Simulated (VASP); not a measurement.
# CrClO (P1) in VASP: single point with PBE+U

Aim: the single point of CrClO with PBE+U.

Everything below comes from runs of VASP 6.6.1. Logs are shortened: lines on timing, memory, paths and dates and some standing lists are left out, and cuts for length are marked.

### Step 1. The cell of the first run

The typed cell holds 6 atoms: a = 3.719 Å, b = 2.958 Å, c = 7.906 Å, α = 88.58°, β = 89.72°, γ = 92.63°.

### Step 2. Single point, PBE+U, collinear spin, ferrimagnetic start

File INCAR:

```
PREC     = Accurate       # precision mode
ENCUT    = 600            # plane-wave cutoff, eV
EDIFF    = 1E-6           # SCF threshold, eV
ISMEAR   = 0              # smearing method
SIGMA    = 0.0189         # smearing width, eV
LREAL    = F              # projectors in reciprocal space
LASPH    = T              # aspherical terms in the spheres
NELM     = 200            # most SCF steps
ALGO     = Normal         # electronic algorithm
ISIF     = 2              # what is computed and relaxed
LWAVE    = F              # write WAVECAR
LCHARG   = F              # write CHGCAR
ISPIN    = 2              # spin polarisation
MAGMOM   = -2.17 2.34 -0.02 -0.01 -0.02 0.02 # initial moments
LORBIT   = 11             # projections on sites
LMAXMIX  = 4              # l up to which the mixer works
LDAU     = T              # DFT+U
LDAUTYPE = 2            
LDAUL    = 2 1 -1         # shell
LDAUU    = 1.45 3.29 0    # U, eV
LDAUJ    = 0 0 0        
LDAUPRINT= 1            
GGA      = PE             # functional
NBANDS   = 38             # bands
GGA_COMPAT= F
```

File KPOINTS:

```
Automatic mesh
0
Gamma
  5 6 3
  0.5 0 0.5
```

File POSCAR:

```
CrClO
1.0
    3.7182160000     -0.0832120000      0.0094890000
   -0.0696200000      2.9565930000      0.0372320000
    0.0205360000      0.0963060000      7.9052320000
Cr O Cl
2 2 2
Direct
    0.2831550000      0.2714190000      0.1039230000
    0.7674520000      0.7169640000      0.9048250000
    0.2218500000      0.8223540000      0.9818040000
    0.7367000000      0.2540900000      0.0587340000
    0.2561450000      0.7553470000      0.3374450000
    0.7677660000      0.3049390000      0.6809010000
```

Potentials or basis: VASP PAW PBE potentials, release 64 (Cr_pv, O, Cl).

The run is started by

```
cat potpaw_PBE.64/Cr_pv/POTCAR potpaw_PBE.64/O/POTCAR potpaw_PBE.64/Cl/POTCAR > POTCAR
mpirun -np 1 vasp_std > vasp.out
```

OUTCAR:

```text
PREC = Accurate
   ENCUT = 600
   EDIFF = 1E-6
   ISMEAR = 0
   LREAL = F
   LASPH = T
   NELM = 200
   ISIF = 2
   ISPIN = 2
   LORBIT = 11
   GGA = PE

 ion  position               nearest neighbor table
   1  0.283  0.271  0.104-   3 1.67   4 1.73   3 1.90   4 2.06   5 2.36   5 2.37   2 2.67   2 2.84
                             2 2.95   2 2.96
   2  0.767  0.717  0.905-   4 1.81   3 1.82   4 2.03   3 2.15   6 2.17   6 2.45   1 2.67   1 2.84
                             1 2.95   1 2.96
   3  0.222  0.822  0.982-   1 1.67   2 1.82   1 1.90   2 2.15
   4  0.737  0.254  0.059-   1 1.73   2 1.81   2 2.03   1 2.06
   5  0.256  0.755  0.337-   1 2.36   1 2.37
   6  0.768  0.305  0.681-   2 2.17   2 2.45

  LATTYP: Found a triclinic cell.
 ALAT       =     4.6444325804
 B/A-ratio  =     0.8007779309
 C/A-ratio  =     1.7022198385
 COS(alpha) =     0.0048755482
 COS(beta)  =     0.0196358324
 COS(gamma) =     0.7715692404

  Lattice vectors:

 A1 = (  -3.6485960000,  -2.8733810000,  -0.0467210000)
 A2 = (  -3.7182160000,   0.0832120000,  -0.0094890000)
 A3 = (  -0.0205360000,  -0.0963060000,  -7.9052320000)

Analysis of symmetry for initial positions (statically):
=====================================================================
 Subroutine PRICEL returns:
 Original cell was already a primitive cell.

 Routine SETGRP: Setting up the symmetry group for a
 triclinic supercell.

 Subroutine GETGRP returns: Found  1 space group operations
 (whereof  1 operations were pure point group operations)
 out of a pool of  2 trial point group operations.

The static configuration has the point symmetry C_1 .

Analysis of symmetry for dynamics (positions and initial velocities):
=====================================================================
 Subroutine PRICEL returns:
 Original cell was already a primitive cell.

 Routine SETGRP: Setting up the symmetry group for a
 triclinic supercell.

 Subroutine GETGRP returns: Found  1 space group operations
[... 230 lines left out ...]
  o =  0.3222  v = -0.1145  0.4496  0.4380 -0.2212 -0.7376  0.0000  0.0000  0.0000  0.0000  0.0000      0.0000  0.0000  0.0000  0.0000  0.0000  0.0000  0.0000  0.0000  0.0000  0.0000
  o =  0.3478  v =  0.0323 -0.8831  0.1198 -0.1126 -0.4383  0.0000  0.0000  0.0000  0.0000  0.0000      0.0000  0.0000  0.0000  0.0000  0.0000  0.0000  0.0000  0.0000  0.0000  0.0000
  o =  0.9180  v =  0.9138  0.0459  0.2361 -0.3054  0.1179  0.0000  0.0000  0.0000  0.0000  0.0000      0.0000  0.0000  0.0000  0.0000  0.0000  0.0000  0.0000  0.0000  0.0000  0.0000
  o =  0.9277  v =  0.3701  0.0692 -0.1913  0.8247 -0.3762  0.0000  0.0000  0.0000  0.0000  0.0000      0.0000  0.0000  0.0000  0.0000  0.0000  0.0000  0.0000  0.0000  0.0000  0.0000
  o =  0.9311  v = -0.1178 -0.1059  0.8376  0.4062  0.3292  0.0000  0.0000  0.0000  0.0000  0.0000      0.0000  0.0000  0.0000  0.0000  0.0000  0.0000  0.0000  0.0000  0.0000  0.0000

 number of electron      50.0000012 magnetization       0.0000041

 Free energy of the ion-electron system (eV)
  ---------------------------------------------------
  ext. energy  EPLUGINS =         0.00000000
  ---------------------------------------------------
  free energy    TOTEN  =       -32.68285070 eV

  energy without entropy =      -32.68285070  energy(sigma->0) =      -32.68285070

 E-fermi :   5.1002     XC(G=0): -10.2311

 val. band max:        4.8479493947   @ k =  -0.1000   0.1667   0.5000
 cond. band min:       6.0701524182   @ k =  -0.1000  -0.3333   0.1667
 fundamental gap:      1.2222030235
 Fermi energy:         5.1002492207

 spin component 1

 k-point     1 :       0.1000    0.0000    0.1667
  band No.  band energies     occupation
      1     -39.9221      1.00000
      2     -39.8051      1.00000
      3     -39.7916      1.00000
      4     -36.9839      1.00000
      5     -36.8020      1.00000
      6     -36.6650      1.00000
[... 1913 lines left out ...]
     36      13.8389      0.00000
     37      13.9222      0.00000

 [... further k-points ...]

 [bands above 37 left out]

------------------------ aborting loop because EDIFF is reached ----------------------------------------

  FORCE on cell =-STRESS in cart. coord.  units (eV):
  Direction    XX          YY          ZZ          XY          YZ          ZX
  --------------------------------------------------------------------------------------
  -------------------------------------------------------------------------------------
  Total       16.9347095     20.9675733     10.7089371      1.4182359      4.1276856      0.0600607
  in kB      312.4256371    386.8272685    197.5673985     26.1647979     76.1509846      1.1080507
  external PRESSURE =     298.9401014 kB  Pullay stress =       0.0000000 kB

 VOLUME and BASIS-vectors are now :
 -----------------------------------------------------------------------------
  energy-cutoff  :      600.00
  volume of cell :       86.84
      direct lattice vectors                 reciprocal lattice vectors
     3.718216000 -0.083212000  0.009489000     0.269090188  0.006346144 -0.000776348
    -0.069620000  2.956593000  0.037232000     0.007585109  0.338457923 -0.004142990
     0.020536000  0.096306000  7.905232000    -0.000358725 -0.001601684  0.126518946

 POSITION                                       TOTAL-FORCE (eV/Angst)
 -----------------------------------------------------------------------------------
      1.03607      0.78892      0.83433        -3.916152      3.955553      7.560481
      2.82222      2.14305      7.18683        -1.846901      3.286992     -1.562096
      0.78780      2.50746      7.79411         1.579487     -4.900956     -6.105599
      2.72273      0.69559      0.48076         3.882270     -1.399663      0.815613
      0.90674      2.24444      2.69813         0.215435      0.166609     -0.202396
      2.84747      0.90327      5.40132         0.085861     -1.108535     -0.506003
 -----------------------------------------------------------------------------------
    total drift:                                0.000687     -0.000240      0.000200

  FREE ENERGIE OF THE ION-ELECTRON SYSTEM (eV)
  ---------------------------------------------------
  free  energy   TOTEN  =       -32.6828506993 eV

  energy  without entropy=      -32.6828506993  energy(sigma->0) =      -32.68285070

 total charge

# of ion       s       p       d       tot
------------------------------------------
    1        0.377   6.489   4.403  11.269
    2        0.328   6.388   4.243  10.959
    3        1.571   3.653   0.000   5.223
    4        1.569   3.617   0.000   5.186
    5        1.607   3.544   0.000   5.152
    6        1.611   3.546   0.000   5.157
--------------------------------------------------
tot          7.062  27.237   8.646  42.945

 magnetization (x)

# of ion       s       p       d       tot
------------------------------------------
    1       -0.018  -0.030  -2.580  -2.628
    2        0.013   0.026   2.607   2.646
    3        0.003  -0.016   0.000  -0.013
    4        0.000  -0.011   0.000  -0.010
    5       -0.001  -0.012   0.000  -0.013
    6        0.000   0.016   0.000   0.016
--------------------------------------------------
tot         -0.002  -0.026   0.027  -0.002
```

Wall time 10 min (1 thread of Intel Xeon 8259CL, shared host); peak memory 0.41 GiB.

What came out:

| Property | Result |
| --- | --- |
| Free energy | -32.6829 eV |
| Pressure | 29.9 GPa |
| Largest force | 9.388 eV/Å |
| Band gap on the k mesh | 1.22 eV (least direct gap 1.34 eV) |
| Net moment | 0.00 μB per cell |
| Site moments | Cr -2.63, +2.65; O -0.01; Cl -0.01, +0.02 μB |
| Valence electrons inside the program's atomic spheres | Cr 11.27, 10.96; O 5.22, 5.19; Cl 5.15, 5.16 |

Forces in eV/Å, atoms in the order of the input:
```
Cr  -3.916  3.956  7.560
Cr  -1.847  3.287 -1.562
O    1.579 -4.901 -6.106
O    3.882 -1.400  0.816
Cl   0.215  0.167 -0.202
Cl   0.086 -1.109 -0.506
```

Stress tensor (GPa, compression positive):
```
31.24  2.62  0.11
 2.62 38.68  7.62
 0.11  7.62 19.76
```

Eigenvalues of the final occupation matrices:
```tsv
site	spin	trace	eigenvalues
site 1 d	1	0.93	0.09 0.11 0.13 0.27 0.34
site 1 d	2	3.52	0.36 0.40 0.90 0.91 0.94
site 2 d	1	3.45	0.32 0.35 0.92 0.93 0.93
site 2 d	2	0.84	0.09 0.09 0.12 0.24 0.30
```

Caveat: the stress differs along the axes, from 20 to 39 GPa; a shifted mesh leaves out Γ, where band edges can lie; forces of over 1 eV/Å act on the atoms, so gaps and moduli don't describe the material at rest.
